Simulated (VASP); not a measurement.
VASP runs on ErN (space group Fm-3m) share one base input (PBE GGA, plane waves, VASP's PBE PAW potentials (set 64)) and change the settings named in each case.

File POSCAR:
```
ErN
4.81760
  0.0000000000   0.5000000000   0.5000000000
  0.5000000000   0.0000000000   0.5000000000
  0.5000000000   0.5000000000   0.0000000000
Er N
1 1
Direct
  0.0000000000   0.0000000000   0.0000000000
  0.5000000000   0.5000000000   0.5000000000
```

INCAR:
```
SYSTEM = ErN
PREC = Accurate
ENCUT = 520
EDIFF = 1E-6
NELM = 100
ALGO = Normal
LREAL = .FALSE.
LASPH = .TRUE.
ISMEAR = 0
SIGMA = 0.05
GGA = PE
LMAXMIX = 6
LWAVE = .FALSE.
LCHARG = .FALSE.
ISIF = 2
```

KPOINTS:
```
Regular mesh
0
Gamma
  9 9 9
0 0 0
```

POTCAR, in this order: Er_3 N (PBE.64 set). Program: vasp_std.

```tsv
change	pressure (GPa)	electronic steps
base run	2.91	12
EDIFF = 1E-2	5.00	8
EDIFF = 1E-3	2.87	10
EDIFF = 1E-4	2.89	11
EDIFF = 1E-5	2.90	11
EDIFF = 1E-8	2.91	15
```

 
At EDIFF = 1E-2 the run stops before the density has settled, so its pressure of 5.00 GPa is an artefact of the loose threshold; the converged value is 2.91 GPa.

The 4f electrons are frozen in the core of the lanthanide potential, so 4f levels, which can set the real gap, and their magnetism are missing.

Left out are runs that ran out of time, are held back, or changed the cell or the kind of run, fixed moments of cells without a moment, rows past the twelfth, gaps on odd meshes, pressures of charged cells and columns that move by less than the noise.

The structure comes from a computed database's ErN entry (Fm-3m); how it stands against other phases isn't given here. The cell was not relaxed at this level.
